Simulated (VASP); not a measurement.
For cubic BN (space group F-43m), PBE GGA, VASP's PBE PAW potentials (set 64) run with VASP gives ε∞ = 4.58, a static ε₀ = 6.75 and a transverse optical mode at 1074 cm⁻¹.

**Question.** Estimate the longitudinal optical frequency at Γ.

**Answer.** By the Lyddane-Sachs-Teller relation, ω_LO = ω_TO √(ε₀/ε∞) = 1074 × √(6.75/4.58) = 1304 cm⁻¹.

The structure comes from a computed database's BN entry; how it stands against other phases isn't given here. The cell was not relaxed at this level. The run is one of a series of settings (EDIFF = 1E-8, IBRION = 8, LEPSILON = .TRUE., NSW = 1 against the base run), some of them coarse on purpose.
